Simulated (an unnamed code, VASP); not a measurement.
# Cross-check of SnTeS between VASP and the unnamed code, part 2 of 2

One calculation is typed for both programs; each brings its own data sets. How far apart do they land? The cell is taken from a series of runs on this material, whose earlier steps may have relaxed, scaled, displaced or heated it; both programs get it as it stands.

VASP 6.6.1 and the unnamed code.

So far: The starting structure; VASP: zone-centre phonons, PBE, pair 1.

### Step 3. The unnamed code: zone-centre phonons, PBE, pair 1

Level of this step: the unnamed code beside VASP: Kohn-Sham DFT, plane waves, PBE (unnamed code).

The unnamed code runs on its PAW soft_1 files.

The same cell, functional, mesh and smearing now go to the unnamed code, which takes its cutoff from its data sets.

input.yaml reads:

```yaml
crystal:
  lattice:
    - [3.9729930666, 0.0, 0.0]
    - [-1.9864965333, 3.4407129248, 0.0]
    - [0.0, 0.0, 30.0]
  atoms:
    - { symbol: Sn, position: [0.0, 0.0, 0.3371082242] }
    - { symbol: S, position: [0.3333333333, 0.6666666667, 0.3838791478] }
    - { symbol: Te, position: [0.6666666667, 0.3333333333, 0.2756792946] }
  periodic: [true, true, false]
kpoints:
  mp_grid: { grid: [12, 12, 1] }
hamiltonian:
  xc: pbe
  pseudopotentials: { kind: paw, paw: { folder: soft_1 } }
scf:
  occupations: { method: methfessel_paxton, width: 0.2 }
output:
  eigenvalues: true
phonons:
  method: dfpt
```

Run with:

```bash
$ dft run input.yaml --threads 8 --pin off --max-ram 16384MiB --backend cpu --events-out ev --progress --plain --runs-dir out
```

Numbers of over 12 decimals in the logs are rounded to 6 here.

What it wrote:

```text
Engine: dft, aarch64-unknown-linux-gnu
Pseudopotentials: kind: paw
Pseudopotential: Sn, paw, valence charge 14, recommended cutoff 420 eV (normal), soft_1/Sn.paw
Pseudopotential: S, paw, valence charge 6, recommended cutoff 420 eV (normal), soft_1/S.paw
Pseudopotential: Te, paw, valence charge 16, recommended cutoff 420 eV (normal), soft_1/Te.paw
Functional definition: PBE
  parameter kappa = 0.804
  parameter beta = 0.066725
  exchange = pbe_x(kappa = kappa, mu = beta*pi^2/3)
  correlation = pbe_c(beta = beta)
Crystal: 3 atoms, lattice volume = 410.098 Å³
Basis set: ecut = 420 eV, 8117 PW (Γ), exchange–correlation on 54×54×432 points (8 copies of the dense FFT grid, shifted against one another)
Bands: 22, of which v1, the nominal top of the filled ones, is band 18 counted from 1 (17 counted from 0)
Symmetry: 6 space group operations
k-points: 43 of 144 (irreducible under 2 space group operations, time reversal used)
Non-local potential: Sn, projectors of the file, l = 0: 2, l = 1: 2, l = 2: 2, l = 3: 1
Non-local potential: S, projectors of the file, l = 0: 2, l = 1: 2, l = 2: 1
Non-local potential: Te, projectors of the file, l = 0: 2, l = 1: 2, l = 2: 2, l = 3: 1
PAW form: soft (Blöchl's): semilocal exchange-correlation on the pseudo side does not see the compensation charge
PAW one-centre angular grid: Sn, 590 points (default); XC on 64 Gauss nodes
PAW one-centre angular grid: S, 110 points (default); XC on 64 Gauss nodes
PAW one-centre angular grid: Te, 590 points (default); XC on 64 Gauss nodes
Initial density: superposition of atomic densities (neutral atoms: chi_scale 0, normalization atom)
Initial wavefunctions: pseudopotential atomic-orbital guess
Functional: x = pbe(κ = 0.804, μ = 0.219515), c = pbe(β = 0.066725)
SCF iter   1: F=—  HF=-13907.185257 eV  |F-HF|=—  |Δ(HF+E_count)|=         —  Δρ=1.38e-2  dr2=1.73e0  ethr=3.10e-3  ⟨swp⟩=14.1  Hψ=7711  notcnv=0
preconditioner: auto → LDOS  [metal: Δε(μ)=0.150 eV  Ē_g=8.725 eV  σ=0.200 eV  W_gap=0.48  n_scr=16 (ndim 8)  ℏωp=7.3 eV  f_vac=0.756  D(μ)=1.13/eV (n_scr^D=6)  β→1.0]
SCF iter   2: F=—  HF=-13907.019718 eV  |F-HF|=—  |Δ(HF+E_count)|=   1.66e-1  S|Δr|=    0.00e0  Δρ=1.01e-2  dr2=1.53e0  ethr=3.10e-3  ⟨swp⟩=4.2  Hψ=2349  notcnv=0
SCF iter   3: F=—  HF=-13906.827382 eV  |F-HF|=—  |Δ(HF+E_count)|=   1.92e-1  S|Δr|=    0.00e0  Δρ=1.55e-3  dr2=5.82e-2  ethr=3.10e-3  ⟨swp⟩=3.6  Hψ=1769  notcnv=0
SCF iter   4: F=—  HF=-13906.823860 eV  |F-HF|=—  |Δ(HF+E_count)|=   3.52e-3  S|Δr|=    0.00e0  Δρ=5.94e-4  dr2=2.51e-3  ethr=1.62e-4  ⟨swp⟩=2.3  Hψ=1600  notcnv=0
SCF iter   5: F=—  HF=-13906.823442 eV  |F-HF|=—  |Δ(HF+E_count)|=   4.18e-4  S|Δr|=    0.00e0  Δρ=1.30e-4  dr2=7.12e-5  ethr=6.97e-6  ⟨swp⟩=3.0  Hψ=1813  notcnv=0
SCF iter   6: F=—  HF=-13906.823510 eV  |F-HF|=—  |Δ(HF+E_count)|=   6.83e-5  S|Δr|=    0.00e0  Δρ=4.16e-5  dr2=5.51e-6  ethr=1.98e-7  ⟨swp⟩=3.5  Hψ=2082  notcnv=0
SCF iter   7: F=—  HF=-13906.823520 eV  |F-HF|=—  |Δ(HF+E_count)|=   9.71e-6  S|Δr|=    0.00e0  Δρ=1.16e-5  dr2=5.86e-7  ethr=1.53e-8  ⟨swp⟩=3.4  Hψ=2054  notcnv=0
SCF iter   8: F=—  HF=-13906.823567 eV  |F-HF|=—  |Δ(HF+E_count)|=   4.69e-5  S|Δr|=    0.00e0  Δρ=2.95e-6  dr2=3.08e-8  ethr=1.63e-9  ⟨swp⟩=2.6  Hψ=1692  notcnv=0
SCF iter   9: F=—  HF=-13906.823567 eV  |F-HF|=—  |Δ(HF+E_count)|=   1.28e-7  S|Δr|=    0.00e0  Δρ=1.47e-6  dr2=1.18e-8  ethr=8.56e-11  ⟨swp⟩=3.1  Hψ=2103  notcnv=0
SCF iter  10: F=—  HF=-13906.823567 eV  |F-HF|=—  |Δ(HF+E_count)|=   4.83e-9  S|Δr|=    0.00e0  Δρ=2.89e-7  dr2=4.65e-10  ethr=3.29e-11  ⟨swp⟩=3.3  Hψ=2211  notcnv=0
SCF iter  11: F=—  HF=-13906.823567 eV  |F-HF|=—  |Δ(HF+E_count)|=   5.30e-9  S|Δr|=    0.00e0  Δρ=7.58e-8  dr2=1.55e-11  ethr=1.29e-12  ⟨swp⟩=3.7  Hψ=2048  notcnv=0
SCF iter  12: F=-13906.823567 eV  HF=-13906.823567 eV  |F-HF|=1.80e-10  |Δ(HF+E_count)|=   1.49e-9  S|Δr|=    0.00e0  Δρ=1.78e-8  dr2=1.37e-12  ethr=1.00e-12  ⟨swp⟩=13.7  Hψ=7007  notcnv=0
SCF 1 converged in 12 iterations: F = -13906.823567 eV  dr2 = 1.37e-12
  greatest PAW one-centre occupation: 0.998 electrons in one spin orbital (limit 2), on the Te atom at site 2 (counted from 0), in its partial waves of l = 2
DFPT response loops at Γ: preconditioner auto → none (partly filled bands, converged f_vac=0.760); β = 0.50; Broyden in place of MSR1
SCF converged after 12 iterations
Stability not checked: this state was not tested for a lower state beside it, because cold or Methfessel-Paxton smearing, or corrected tetrahedra, fill the levels in a way that the test cannot read (fill_not_monotonic; see scf.lower_state_search)
Free energy (F): -13906.823567 eV
Harris-Foulkes:  -13906.823567 eV  (|F-HF|=1.80e-10)
Internal energy: -13906.822527 eV  (E = F + TS)
E sigma→0 (E₀):  -13906.823307 eV
Entropy (-TS):   -0.001040 eV (-0.347 meV/atom)
Fermi energy:    -5.389015 eV
--- Per-component energies (eV) ---
  E_band       = -856.518142
  E_kinetic    = 442.836483
  E_local      = -54115.374907  (includes V_loc(G=0)·N_el)
  E_nonlocal   = 245.217980
  E_hartree    = 26781.985139
  E_xc         = -334.759490
  E_vxc        = -261.647973  (∫ρ·V_xc dr)
  E_paw        = -9650.782204  (= ΣΔE_a)
  E_vpaw       = -731.520462  (= ΣTr[D̂ρ^β])
  E_aug_tail   = 0.000387  (compensation charges beyond the density's cutoff)
  E_ewald      = 22724.054085
  E_smearing   = -0.001040  (= −TS)
  E_closure    = -0.000000  (closes the sum)
  Σ components = -13906.823567   (vs F -13906.823567, Δ=0.00e0)
--- Band table (eV; the first three rows and the last of 43) ---
  k-point 0: bands = [... 14 lower, -7.1895, -6.9746, -5.2969, -5.2969, -5.0001, -2.6122, -1.8099, -1.8099]
  k-point 1: bands = [... 14 lower, -7.2883, -6.9493, -5.8696, -5.3603, -4.6457, -2.3271, -1.8006, -1.6603]
  k-point 2: bands = [... 14 lower, -7.5358, -6.9624, -6.7148, -5.5203, -4.3184, -2.4162, -1.3064, -1.1691]
  k-point 42: bands = [... 14 lower, -9.0895, -8.2363, -7.0731, -6.3983, -4.4550, -1.5112, -0.8376, -0.4680]
--- Phonons (Γ-DFPT): 6 representative perturbations + reference, on 43 of 144 k-points (Σ response iterations 28) ---
  k mesh reduced under 2 symmetry operations, with k and −k counted as one. Each operation leaves every solved perturbation unchanged. A smaller set is not used because it would not reduce the number of displacements times k-points to solve
  ASR residual: 1.286e-5 → 0.000e0 eV/Å²; symmetrization residual: 2.468e-5 eV/Å²
  ASR residual per site (eV/Å²): 8.81e-6 1.27e-5 1.29e-5
  Γ frequencies (cm⁻¹): 0.00 0.00 0.00 84.64 84.64 136.23 143.02 143.02 273.12
  non-analytic LO–TO correction: not included (Born effective charges unavailable; polar crystals: no LO–TO splitting at Γ)
```

Elapsed: 91 s, on 8 threads of Arm Neoverse N1, shared host; peak memory 1.9 GiB.

Reading the cycles: dr2 is the Hartree energy of the density residual (eV), the measure of convergence; HF is the Harris–Foulkes estimate of the energy, which meets the free energy F at convergence.

### Step 4. Comparison

Known differences besides the potentials themselves: the unnamed code cuts the interaction across the vacuum, VASP repeats the sheet without a dipole correction; the data sets hold 36 valence electrons in the unnamed code (on its PAW soft_1 files) and 26 in VASP; the cutoff is 420 eV in the unnamed code and 500 eV in VASP. Total energies have different zeros and are not compared.

The two programs side by side:

```
                  quantity  unnamed  VASP  difference
optical mode 1 to 2 (cm⁻¹)    84.6   84.8     -0.15 %
     optical mode 3 (cm⁻¹)   136.2  136.6     -0.26 %
optical mode 4 to 5 (cm⁻¹)   143.0  141.3     +1.21 %
     optical mode 6 (cm⁻¹)   273.1  273.3     -0.07 %
```

Modes are paired by rising frequency, not by their patterns, so a pair may set unlike modes beside each other; they are those without the splitting of longitudinal modes. Where the cell holds vacuum, a pressure given here is an average over it and none of the material.

### Step 5. The unnamed code: zone-centre phonons, PBE, pair 2

Second derivatives magnify differences that forces hide, and they need a tight electronic threshold.

The cell is taken from a series of runs on this material, whose earlier steps may have relaxed, scaled, displaced or heated it; both programs get it as it stands.

input.yaml, the sections that differ from step 3:

```yaml
crystal:
  lattice:
    - [4.0898458038, 0.0, 0.0]
    - [-2.0449229019, 3.3732479654, 0.0]
    - [0.0, 0.0, 30.0]
  atoms:
    - { symbol: Sn, position: [0.0033527674, 0.0067055348, 0.3371073093] }
    - { symbol: S, position: [0.3348493878, 0.6696987755, 0.3836764359] }
    - { symbol: Te, position: [0.6617978449, 0.3235956897, 0.2758829213] }
  periodic: [true, true, false]
# kpoints, hamiltonian, scf, output, phonons: as in step 3
```

What it wrote:

```text
zone centre: on kpoints.mp_grid the ground state, and the responses unless they are solved on pairs of k-points, stand on 43 of the mesh's 144 k-points, reduced under 2 symmetry operations, with k and −k counted as one. Each operation leaves every solved displacement unchanged or reverses it
[...]
Crystal: 3 atoms, lattice volume = 413.882 Å³
[...]
k-point 2: bands = [... 14 lower, -7.6578, -6.8592, -6.7380, -5.7613, -4.3979, -2.5734, -1.4780, -1.0968]
  k-point 42: bands = [... 14 lower, -9.0270, -8.3008, -7.0691, -6.3590, -4.3697, -1.4789, -0.7870, -0.3580]
[...]
ASR residual: 2.930e-5 → 0.000e0 eV/Å²; symmetrization residual: 1.659e-5 eV/Å²
  ASR residual per site (eV/Å²): 2.93e-5 8.01e-6 1.42e-5
  Γ frequencies (cm⁻¹): 0.00 0.00 0.00 81.50 90.13 128.64 139.65 154.76 271.24
[...]
[key lines of the parts left out:]
SCF converged after 12 iterations
Free energy (F): -13906.807154 eV
Fermi energy:    -5.433991 eV
```

Elapsed: 2.1 min, on 8 threads of Arm Neoverse N1, shared host; peak memory 2 GiB.

### Step 6. VASP: zone-centre phonons, PBE, pair 2

The same cell, functional, mesh and smearing now go to VASP, with its own data sets.

INCAR reads:

```
SYSTEM = SnTeS
PREC = Accurate
ENCUT = 500
EDIFF = 1E-08
NELM = 120
ISMEAR = 1
SIGMA = 0.2
LREAL = .FALSE.
ALGO = Normal
GGA = PE
NBANDS = 19
LORBIT = 11
LWAVE = .FALSE.
LCHARG = .FALSE.
ISIF = 2
IBRION = 8
LASPH = .TRUE.
GGA_COMPAT = .FALSE.
NELMDL = -8
KPAR = 2
```

POSCAR reads:

```
SnTeS
1.0
    4.0898458038      0.0000000000      0.0000000000
   -2.0449229019      3.3732479654      0.0000000000
    0.0000000000      0.0000000000     30.0000000000
Sn S Te
1 1 1
Direct
    0.0033527674      0.0067055348      0.3371073093
    0.3348493878      0.6696987755      0.3836764359
    0.6617978448      0.3235956897      0.2758829213
```

KPOINTS reads:

```
Automatic mesh
0
Gamma
12 12 1
0 0 0
```

Potentials, in the order of the species: Sn_d, S and Te (PBE family, release 64).

Run with:

```bash
$ mpirun -np 2 vasp_std
```

What it wrote:

```text
[... set-up lines as in an earlier step ...]
 entering main loop
       N       E                     dE             d eps       ncg     rms          rms(c)
DAV:   1     0.166016302076E+03    0.16602E+03   -0.99380E+03  1970   0.962E+02
DAV:   2     0.778072427302E+01   -0.15824E+03   -0.15534E+03  2180   0.211E+02
DAV:   3    -0.112695842686E+02   -0.19050E+02   -0.18954E+02  2153   0.822E+01
DAV:   4    -0.118523544320E+02   -0.58277E+00   -0.58192E+00  2400   0.174E+01
[...]
DAV:  30    -0.114987184805E+02   -0.35606E-07    0.23289E-10  1759   0.460E-05    0.361E-05
DAV:  31    -0.114987185042E+02   -0.23705E-07    0.29792E-10  1570   0.333E-05    0.242E-05
DAV:  32    -0.114987185100E+02   -0.57657E-08    0.39546E-10  1513   0.231E-05
   1 F= -.11498719E+02 E0= -.11498727E+02  d E =0.267968E-04
 Linear response reoptimize wavefunctions to high precision
DAV:   1    -0.114987185141E+02   -0.40968E-08    0.41260E-10  1691   0.148E-05
DAV:   2    -0.114987185141E+02   -0.25466E-10    0.42187E-10  1216   0.510E-06
 Linear response DOF=           9
 Linear response progress:
[...]
RMM:  13    -0.432264098914E-01   -0.14478E-07    0.84875E-09  3342   0.453E-05    0.424E-06
RMM:  14    -0.432263956854E-01    0.14206E-07    0.32151E-08  3519   0.150E-05    0.327E-06
RMM:  15    -0.432263948990E-01    0.78638E-09   -0.19687E-09  3289   0.814E-06    0.209E-06
 first order change of Fermi-energy  -0.16017E+00
 force on displaced ion       3 direction 2 :  -0.000  -1.726   0.195
 Linear response progress:
  Degree of freedom:   9/  9
       N       E                     dE             d eps       ncg     rms          rms(c)
RMM:   1    -0.757444025559E-01   -0.75744E-01    0.40524E-02  3722   0.993E-01
RMM:   2    -0.753324463173E-01    0.41196E-03   -0.18746E-03  3057   0.218E-01    0.910E-02
RMM:   3    -0.751956829397E-01    0.13676E-03   -0.19491E-04  3113   0.753E-02    0.606E-02
RMM:   4    -0.752617493928E-01   -0.66066E-04   -0.48939E-05  2965   0.354E-02    0.339E-02
[...]
RMM:  16    -0.752535284413E-01   -0.12863E-07    0.10504E-07  3433   0.378E-05    0.549E-06
RMM:  17    -0.752535392541E-01   -0.10813E-07   -0.56515E-08  3271   0.385E-05    0.466E-06
RMM:  18    -0.752535446299E-01   -0.53758E-08    0.56748E-08  3214   0.109E-05    0.201E-06
 first order change of Fermi-energy  -0.81363E+00
 force on displaced ion       3 direction 3 :  -0.000   0.196  -5.031
 Linear response finished
```

From OUTCAR (step 6):

```text
  Total       -1.4523593     -0.8505091      0.0012302      0.0000000     -0.0029586      0.0000000
  in kB       -5.6222246     -3.2924036      0.0047622      0.0000000     -0.0114531      0.0000000
  external PRESSURE =      -2.9699553 kB  Pullay stress =       0.0000000 kB

 POSITION                                       TOTAL-FORCE (eV/Angst)
 -----------------------------------------------------------------------------------
      0.00000      0.02262     10.11322        -0.000000      0.003042     -0.003287
      0.00000      2.25906     11.51029         0.000000     -0.002657      0.008210
      2.04492      1.09157      8.27649         0.000000     -0.000384     -0.004923
 -----------------------------------------------------------------------------------
    total drift:                               -0.000001      0.000534     -0.000129

[... 2 further parts left out ...]
```

### Step 7. Comparison

What differs besides the data sets and the points named for the pairs above, as far as they apply: the data sets hold 36 valence electrons in the unnamed code (on its PAW soft_1 files) and 26 in VASP. Total energies have different zeros and are not compared.

The two programs side by side:

```
             quantity  unnamed  VASP  difference
optical mode 1 (cm⁻¹)    81.5   81.3     +0.26 %
optical mode 2 (cm⁻¹)    90.1   90.0     +0.15 %
optical mode 3 (cm⁻¹)   128.6  127.1     +1.23 %
optical mode 4 (cm⁻¹)   139.7  139.7     -0.05 %
optical mode 5 (cm⁻¹)   154.8  152.9     +1.19 %
optical mode 6 (cm⁻¹)   271.2  271.5     -0.08 %
```

Modes are paired by rising frequency, not by their patterns, so a pair may set unlike modes beside each other; they are those without the splitting of longitudinal modes. Where the cell holds vacuum, a pressure given here is an average over it and none of the material.

### Step 8. Results

| Property | Result |
| --- | --- |
| r.m.s. difference of the optical zone-centre modes, each program's sorted by frequency (zone-centre phonons, PBE, pair 1) | 1.0 cm⁻¹ |
| difference in optical mode 4 to 5 (zone-centre phonons, PBE, pair 1) | +1.2 % |
| r.m.s. difference of the optical zone-centre modes, each program's sorted by frequency (zone-centre phonons, PBE, pair 2) | 0.99 cm⁻¹ |
| difference in optical mode 3 (zone-centre phonons, PBE, pair 2) | +1.2 % |

In words: The r.m.s. difference of the optical zone-centre modes, each program's sorted by frequency is 1.0 cm⁻¹ (zone-centre phonons, PBE, pair 1). The data sets hold unlike numbers of valence electrons (36 in the unnamed code and 26 in VASP), so part of the differences may come from the potentials. Among the rows given in per cent, the largest difference of the zone-centre phonons, PBE, pair 1 pair is in optical mode 4 to 5, +1.2 %. Among the rows given in per cent, the largest difference of the zone-centre phonons, PBE, pair 2 pair is in optical mode 3, +1.2 %. Such differences can come from data sets, numerical settings and the points named under the comparisons, not from the functional's error against experiment.

[Lines on the potential files, build, host, timing and source positions are cut from VASP's logs without a mark.]

[Logs are printed without paths, hosts, clocks, repeated set-up lines and the standing remarks that a program may print on its own settings, such as how far it seeks lower states.]

[Hosts, paths, dates, database ids (printed as entryN), source tags and the programs' standing remarks are cut or masked in the printed files.]

[VASP runs that did not converge can be left out without a line of their own.]
